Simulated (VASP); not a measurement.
```
CELL_PARAMETERS angstrom
     -2.82425     2.82425     5.23640
      2.82425    -2.82425     5.23640
      2.82425     2.82425    -5.23640
ATOMIC_POSITIONS crystal
  Ga 0.50000 0.50000 0.00000
  Ga 0.25000 0.75000 0.50000
  Ag 0.00000 0.00000 0.00000
  Ag 0.75000 0.25000 0.50000
  S  0.87500 0.84307 0.46807
  S  0.15693 0.62500 0.03193
  S  0.37500 0.40693 0.53193
  S  0.59307 0.12500 0.96807
```

The numbers are results of PBEsol GGA, VASP's PBE PAW potentials (set 64) (plane waves; VASP), not measurements. Numerical set-up: 400 eV cut-off, 6×6×6 Γ-centred mesh, tetrahedra with Blöchl corrections, potentials Ga_d Ag S.

The cores are frozen, which limits the accuracy of field gradients.

Problem. Give the principal components of the electric field gradient (V/Å²) and the asymmetry η at each nucleus.

Solution. 
| atom | Vxx | Vyy | Vzz | η |
|---|---|---|---|---|
| Ga1 | 1.2 | 1.2 | -2.3 | 0.00 |
| Ga2 | 1.2 | 1.2 | -2.3 | 0.00 |
| Ag3 | -21.5 | -21.5 | 43.1 | 0.00 |
| Ag4 | -21.5 | -21.5 | 43.1 | 0.00 |
| S5 | 70.0 | 5.9 | -75.9 | 0.84 |
| S6 | 70.0 | 5.9 | -75.9 | 0.84 |
| S7 | 70.0 | 5.9 | -75.9 | 0.84 |
| S8 | 70.0 | 5.9 | -75.9 | 0.84 |

The compound is AgGaS2 in the chalcopyrite structure. It was relaxed first.
